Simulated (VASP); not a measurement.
# Li: Li into a neighbouring Li vacancy, part 2 of 5

Aim: the barrier for one hop in Li: Li into a neighbouring Li vacancy.

VASP 6.6.1; PBEsol; plane waves and PAW (Li).

So far. Step 2 (Relax the host): The run ended after 3 ionic steps, 0.001 eV below its first step, once forces and stress met EDIFFG = -0.02.

### 3. Relax the start

System of this step: Li. The cell holds 53 atoms: 53 Li. Its edges and angles: a = 10.354 Å, b = 10.354 Å, c = 10.354 Å, α = 90.0°, β = 90.0°, γ = 90.0°. It derives from Li. Nearest the centre at fractional (0.083, 0.083, 0.083): Li5 at 1.48 Å, Li11 at 2.81 Å, Li1 at 2.86 Å, Li4 at 2.87 Å, Li3 at 2.87 Å, Li28 at 2.89 Å, Li33 at 2.89 Å, Li37 at 3.74 Å.

A path needs two true minima; the start is relaxed with symmetry off.

The input, INCAR:

```
SYSTEM = Li
PREC = Normal
ENCUT = 280
EDIFF = 1E-05
NELM = 120
ISMEAR = 1
SIGMA = 0.15
LREAL = Auto
ALGO = Fast
GGA = PS
LORBIT = 11
LWAVE = .FALSE.
LCHARG = .FALSE.
KPAR = 6
IBRION = 2
NSW = 60
ISIF = 2
EDIFFG = -0.05
POTIM = 0.4
MAXMIX = 40
ISYM = 0
```

The input, POSCAR:

```
Li
1.0
   10.3537268592      0.0000000000      0.0000000000
    0.0000000000     10.3537268592      0.0000000000
    0.0000000000      0.0000000000     10.3537268592
Li
53
Direct
    0.3340008885      0.0015870964      0.0006382959
    0.6641493949      0.0017488502      0.0008622491
   -0.0010372173      0.3344558626      0.0007042341
    0.0005681674      0.0000549024      0.3343894032
    0.1652440793      0.1663519782      0.1657353705
    0.3344901075      0.3334100634     -0.0005649304
    0.3318229429     -0.0004968109      0.3333490613
    0.4994676257      0.1691663730      0.1686113275
    0.6614295912      0.3296843801     -0.0003376023
    0.6658511335      0.0004126881      0.3337531279
    0.8374243023      0.1645186078      0.1659372578
    0.0039459639      0.6679158845      0.0012808207
   -0.0009928915      0.3301497933      0.3336568202
    0.1668772461      0.4976291589      0.1653468972
    0.3331941686      0.6648417168     -0.0001898253
    0.0001844419      0.0000687409      0.6656886775
    0.1678135930      0.1683881086      0.5006197736
    0.3317527812      0.3347466452      0.3323647159
    0.5016982496      0.4979296587      0.1684331170
    0.6666279107      0.6642544939     -0.0006063507
    0.3334378411      0.0005269433      0.6647694018
    0.4978609189      0.1670521985      0.4990983930
    0.6671215862      0.3348004756      0.3301484176
    0.8338247276      0.5023656158      0.1660919425
    0.6651004392      0.0014530880      0.6671562421
    0.8350638852      0.1659998233      0.4971376137
   -0.0002125047      0.6658054731      0.3348310043
    0.1670407018      0.8301830682      0.1643580041
    0.0017071902      0.3346464161      0.6654299268
    0.1666646408      0.5008607018      0.5009048033
    0.3350259455      0.6671621127      0.3331501561
    0.4994999905      0.8353726817      0.1623187554
    0.1663988301      0.1667304121      0.8305800272
    0.3339762199      0.3320752723      0.6683326268
    0.4997573973      0.5012925843      0.5023544056
    0.6674063609      0.6649750610      0.3304081670
    0.8367202956      0.8331183533      0.1653365854
    0.5002786573      0.1662969229      0.8349793923
    0.6667322048      0.3333598930      0.6652863334
    0.8342403847      0.4980029090      0.5012862797
    0.8362770801      0.1637214740      0.8285693884
    0.0011916072      0.6715883685      0.6647332086
    0.1642507332      0.8344710279      0.4983760020
    0.1656891917      0.4993275514      0.8343609866
    0.3325504222      0.6672034451      0.6663256624
    0.4983683728      0.8327155340      0.4981641400
    0.5000125848      0.4978290595      0.8312222203
    0.6694810384      0.6665639323      0.6665625457
    0.8343214537      0.8325203758      0.4995585447
    0.8341545810      0.5005455347      0.8310939528
    0.1682764109      0.8321928069      0.8312933356
    0.4982605779      0.8325789280      0.8364767430
    0.8310625840      0.8336425474      0.8292037587
```

The input, KPOINTS:

```
Automatic mesh
0
Monkhorst-Pack
2 2 2
0 0 0
```

PAW data sets: Li (PBE family, release 64).

The run is started by

```sh
> mpirun -np 6 vasp_std
```

Output:

```text
[banner, memory and clock lines left out]
running    6 mpi-ranks, on    1 nodes
 distrk:  each k-point on    1 cores,    6 groups
 distr:  one band on    1 cores,    1 groups

 POSCAR found type information on POSCAR Li
 POSCAR found :  1 types and      53 ions
 [... a notice as in an earlier step ...]

 [... a notice as in an earlier step ...]

 LDA part: xc-table for (Slater+PW92), standard interpolation
 POSCAR, INCAR and KPOINTS ok, starting setup
 FFT: planning ... GRIDC
 FFT: planning ... GRID_SOFT
 FFT: planning ... GRID
 WAVECAR not read
 entering main loop
       N       E                     dE             d eps       ncg     rms          rms(c)
DAV:   1    -0.557223201058E+02   -0.55722E+02   -0.90375E+03   424   0.410E+02
DAV:   2    -0.100344872106E+03   -0.44623E+02   -0.41018E+02   500   0.514E+01
DAV:   3    -0.102998363530E+03   -0.26535E+01   -0.24826E+01   536   0.109E+01
DAV:   4    -0.103070816056E+03   -0.72453E-01   -0.71739E-01   512   0.202E+00
DAV:   5    -0.103072385922E+03   -0.15699E-02   -0.15692E-02   488   0.308E-01    0.179E+00
RMM:   6    -0.102603167401E+03    0.46922E+00   -0.48357E-01   424   0.729E-01    0.902E-01
RMM:   7    -0.102540220363E+03    0.62947E-01   -0.10372E-01   424   0.551E-01    0.537E-01
RMM:   8    -0.102519225136E+03    0.20995E-01   -0.60991E-02   424   0.359E-01    0.210E-01
RMM:   9    -0.102517806115E+03    0.14190E-02   -0.89090E-03   428   0.202E-01    0.901E-02
RMM:  10    -0.102517699427E+03    0.10669E-03   -0.27586E-03   443   0.119E-01    0.276E-02
RMM:  11    -0.102517725408E+03   -0.25980E-04   -0.64181E-04   446   0.572E-02    0.800E-03
RMM:  12    -0.102517738419E+03   -0.13011E-04   -0.15724E-04   422   0.307E-02    0.413E-03
RMM:  13    -0.102517739982E+03   -0.15632E-05   -0.25715E-05   311   0.128E-02
   1 F= -.10251774E+03 E0= -.10252324E+03  d E =-.102518E+03
 curvature:   0.00 expect dE= 0.000E+00 dE for cont linesearch  0.000E+00
 trial: gam= 0.00000 g(F)=  0.756E-02 g(S)=  0.000E+00 ort = 0.000E+00 (trialstep = 0.100E+01)
 search vector abs. value=  0.756E-02
 bond charge predicted
       N       E                     dE             d eps       ncg     rms          rms(c)
DAV:   1    -0.102525156981E+03   -0.74186E-02   -0.73989E-03   528   0.212E-01    0.235E-02
RMM:   2    -0.102525104770E+03    0.52211E-04   -0.34917E-04   424   0.435E-02    0.830E-03
RMM:   3    -0.102525101442E+03    0.33281E-05   -0.68031E-05   424   0.243E-02
   2 F= -.10252510E+03 E0= -.10253054E+03  d E =-.736146E-02
[...]
3 F= -.10254478E+03 E0= -.10255006E+03  d E =-.270412E-01
[...]
4 F= -.10257358E+03 E0= -.10257865E+03  d E =-.558366E-01
[...]
5 F= -.10258913E+03 E0= -.10259424E+03  d E =-.713936E-01
[...]
6 F= -.10259048E+03 E0= -.10259553E+03  d E =-.727431E-01
[...]
7 F= -.10260204E+03 E0= -.10260706E+03  d E =-.115582E-01
 ZBRENT: can't locate minimum, use default step
 trial-energy change:   -0.011558  1 .order   -0.011518   -0.012445   -0.010592
 step:  18.6659(harm= 31.3364)  dis= 0.05413  next Energy=  -102.632268 (dE=-0.418E-01)
 bond charge predicted
       N       E                     dE             d eps       ncg     rms          rms(c)
DAV:   1    -0.102627272531E+03   -0.25226E-01   -0.60892E-01   424   0.195E+00    0.145E-01
RMM:   2    -0.102625779495E+03    0.14930E-02   -0.20483E-02   424   0.341E-01    0.439E-02
RMM:   3    -0.102626079450E+03   -0.29995E-03   -0.27846E-03   430   0.177E-01    0.357E-02
RMM:   4    -0.102626140454E+03   -0.61004E-04   -0.77099E-04   455   0.822E-02    0.252E-02
RMM:   5    -0.102626160266E+03   -0.19812E-04   -0.18053E-04   448   0.405E-02    0.246E-02
RMM:   6    -0.102626141475E+03    0.18791E-04   -0.37040E-05   381   0.132E-02    0.722E-03
RMM:   7    -0.102626139106E+03    0.23685E-05   -0.17546E-05   308   0.900E-03
   8 F= -.10262614E+03 E0= -.10263104E+03  d E =-.356560E-01
 curvature: -16.31 expect dE=-0.155E-01 dE for cont linesearch -0.589E-02
 trial: gam=-0.08184 g(F)=  0.953E-03 g(S)=  0.000E+00 ort = 0.114E-02 (trialstep = 0.747E+01)
 search vector abs. value=  0.791E-03
 reached required accuracy - stopping structural energy minimisation
```

Wall time 87 s (6 MPI ranks of AMD EPYC 7R43, shared host); peak memory 1.8 GiB.

From OUTCAR (step 3):

```text
 Found      4 irreducible k-points:

   k-points           NKPTS =      4   k-points in BZ     NKDIM =      4   number of bands    NBANDS=     53

   dimension x,y,z NGX =    42 NGY =   42 NGZ =   42
   dimension x,y,z NGXF=    84 NGYF=   84 NGZF=   84

   ENCUT  =  280.0 eV  20.58 Ry    4.54 a.u.  14.13 14.13 14.13*2*pi/ulx,y,z

   NELECT =      53.0000    total number of electrons

 E-fermi :   0.4939

 k-point     1 :       0.2500    0.2500    0.2500
  band No.  band energies     occupation
    ...
     22      -0.0129      2.00002
     23       0.0853      2.00080
     24       0.2071      2.02103
     25       0.2088      2.02176
     26       0.2182      2.02602
     27       0.5632      0.30321
     28       0.5647      0.29158
     29       0.5776      0.19965
     30       0.5796      0.18644
     31       0.5889      0.13146
    ...

 k-point     2 :      -0.2500    0.2500    0.2500
  band No.  band energies     occupation
    ...
     22      -0.0132      2.00002
     23       0.0854      2.00081
     24       0.2075      2.02119
     25       0.2084      2.02157
     26       0.2181      2.02598
     27       0.5652      0.28773
     28       0.5656      0.28477
     29       0.5778      0.19823
     30       0.5803      0.18210
     31       0.5881      0.13561
    ...

  Total       -0.9573275     -0.9472909     -0.9485276      0.0036709      0.0048651      0.0038224
  in kB       -1.3819140     -1.3674260     -1.3692112      0.0052990      0.0070229      0.0055177
  external PRESSURE =      -1.3728504 kB  Pullay stress =       0.0000000 kB

  energy-cutoff  :      280.00
  volume of cell :     1109.92
      direct lattice vectors                 reciprocal lattice vectors
    10.353726859  0.000000000  0.000000000     0.096583579  0.000000000  0.000000000
     0.000000000 10.353726859  0.000000000     0.000000000  0.096583579  0.000000000
     0.000000000  0.000000000 10.353726859     0.000000000  0.000000000  0.096583579

 POSITION                                       TOTAL-FORCE (eV/Angst)
 -----------------------------------------------------------------------------------
      3.55033      0.00445      0.00055         0.013794     -0.000678      0.001719
      6.79383      0.01042     10.35053        -0.011951     -0.003165      0.003752
      0.00181      3.54971     10.34089        -0.004187      0.014092     -0.000699
      0.01124     10.34882      3.55122        -0.000240     -0.003524      0.011457
      1.65242      1.66277      1.65424        -0.011442     -0.016480     -0.010866
      3.45383      3.45695     10.35102        -0.008682     -0.007642     -0.006594
      3.45555      0.00208      3.45350        -0.007638     -0.001571     -0.014803
      5.16568      1.73883      1.74498         0.009199      0.029891      0.006058
      6.91500      3.45893     10.34590        -0.010361     -0.025452     -0.000039
      6.88961      0.00144      3.44800         0.011681     -0.001572     -0.010949
      8.69979      1.65142      1.65513         0.022224     -0.010664     -0.013192
     10.35232      6.80219     10.33414         0.006323     -0.011294      0.008803
      0.00261      3.46523      3.45979        -0.005314     -0.023717     -0.006895
      1.72539      5.17315      1.73492         0.017768      0.001421      0.007822
      3.45885      6.87759     10.35114        -0.012719      0.017102     -0.004946
      0.00835     10.34753      6.78739         0.003322     -0.005416     -0.007469
      1.74383      1.74068      5.16972         0.009834      0.010309      0.005982
      3.43344      3.45620      3.45177        -0.013402     -0.020326     -0.034268
      5.17597      5.16940      1.73372         0.011219     -0.005324      0.013317
      6.90031      6.89001     10.35224         0.012777      0.010323     -0.004567
      3.46145     10.35336      6.88380        -0.013963      0.001419      0.012448
      5.17269      1.75344      5.15811         0.001062     -0.001994      0.011043
      6.92703      3.44417      3.44336         0.009586     -0.016130     -0.024914
      8.62950      5.16785      1.72507        -0.016523      0.011199      0.020713
      6.88199     10.35114      6.88234         0.015898      0.000736      0.017491
      8.61744      1.72343      5.17522        -0.010237      0.017459     -0.006366
      0.00537      6.89076      3.45375        -0.003816      0.015660     -0.007747
      1.66998      8.68767      1.65690        -0.021973      0.012302     -0.018542
      0.00190      3.45710      6.88445         0.000114     -0.014454      0.008587
      1.75110      5.17769      5.17963        -0.009863      0.006902     -0.000100
      3.44428      6.90196      3.43607        -0.005842      0.006417     -0.021095
      5.17719      8.61175      1.73107        -0.005340     -0.010450      0.008318
      1.65387      1.65973      8.69238        -0.008867     -0.019156      0.007694
      3.44510      3.45187      6.90989        -0.013632     -0.025177      0.010913
      5.18380      5.16525      5.16350        -0.000943      0.011242      0.012216
      6.91212      6.91416      3.43953         0.016720     -0.000172     -0.027186
      8.69864      8.69572      1.65103         0.017709      0.017661     -0.012503
      5.16728      1.72836      8.60449         0.005592      0.025120     -0.001299
[...]
-----------------------------------------------------------------------------------
    total drift:                               -0.002801     -0.008882     -0.016470

  FREE ENERGIE OF THE ION-ELECTRON SYSTEM (eV)
  ---------------------------------------------------
  free  energy   TOTEN  =      -102.6261391061 eV

  energy  without entropy=     -102.6408314695  energy(sigma->0) =     -102.63103656

 total charge
# of ion       s       p       d       tot
------------------------------------------
    1        0.118   0.096   0.000   0.215
    2        0.118   0.096   0.000   0.214
    3        0.118   0.097   0.000   0.215
    4        0.118   0.096   0.000   0.214
    5        0.110   0.087   0.000   0.197
    6        0.112   0.098   0.000   0.210
    7        0.113   0.099   0.000   0.211
    8        0.114   0.099   0.000   0.212
    9        0.112   0.098   0.000   0.210
   10        0.112   0.098   0.000   0.211
   11        0.109   0.087   0.000   0.196
   12        0.118   0.096   0.000   0.214
   13        0.113   0.098   0.000   0.211
   14        0.114   0.099   0.000   0.213
   15        0.112   0.098   0.000   0.210
   16        0.118   0.096   0.000   0.214
   17        0.114   0.099   0.000   0.213
   18        0.114   0.098   0.000   0.211
   19        0.114   0.099   0.000   0.213
   20        0.112   0.098   0.000   0.210
   21        0.112   0.098   0.000   0.211
   22        0.115   0.099   0.000   0.214
   23        0.113   0.097   0.000   0.210
   24        0.114   0.099   0.000   0.213
   25        0.112   0.098   0.000   0.211
   26        0.114   0.099   0.000   0.213
   27        0.112   0.098   0.000   0.210
   28        0.110   0.087   0.000   0.197
   29        0.112   0.098   0.000   0.211
   30        0.115   0.100   0.000   0.215
   31        0.114   0.098   0.000   0.211
   32        0.114   0.099   0.000   0.213
   33        0.110   0.087   0.000   0.197
   34        0.114   0.097   0.000   0.211
   35        0.111   0.098   0.000   0.209
   36        0.113   0.097   0.000   0.210
   37        0.109   0.087   0.000   0.196
[...]
--------------------------------------------------
tot          6.009   5.109   0.000  11.118

[... 1 part as in an earlier step ...]

[... 5 further parts left out ...]
```

The steps of the relaxation:

| step | energy less that of the first step (eV) | largest force (eV/Å) |
| --- | --- | --- |
| 1 | 0.0000 | 0.1416 |
| 2 | -0.0074 | 0.1346 |
| 3 | -0.0270 | 0.1157 |
| 4 | -0.0558 | 0.0838 |
| 5 | -0.0714 | 0.0751 |
| 6 | -0.0727 | 0.0702 |
| 7 | -0.0843 | 0.0559 |
| 8 | -0.1084 | 0.0420 |

The atoms that moved most (Å):

| atom | dx | dy | dz | length |
| --- | --- | --- | --- | --- |
| Li53 | 0.089 | 0.075 | 0.114 | 0.163 |
| Li51 | -0.075 | 0.091 | 0.092 | 0.150 |
| Li33 | -0.069 | -0.067 | 0.093 | 0.133 |
| Li12 | -0.042 | -0.113 | -0.033 | 0.125 |
| Li41 | 0.039 | -0.038 | 0.106 | 0.119 |
| Li28 | -0.060 | 0.092 | -0.045 | 0.119 |
| Li16 | 0.006 | -0.007 | -0.105 | 0.105 |
| Li5 | -0.058 | -0.060 | -0.062 | 0.104 |

Numbers from this step:

```yaml
electronic_cycles: 49
electrons: 53
free_energy_toten: -102.6261 eV
energy_at_zero_smearing: -102.6310 eV
fermi_energy: 0.4939 eV
```

The run ended after 8 ionic steps, 0.108 eV below its first step, once the forces on the free atoms met EDIFFG = -0.05.

(Part 2 of 5 ends here.)

[Lines on the potential files, build, host, timing and source positions are cut from VASP's logs without a mark.]

[Logs are printed without paths, hosts, clocks, repeated set-up lines and the standing remarks that a program may print on its own settings, such as how far it seeks lower states.]

[Hosts, paths, dates, database ids (printed as entryN), source tags and the programs' standing remarks are cut or masked in the printed files.]

[Runs that stopped without an error message from VASP are left out.]
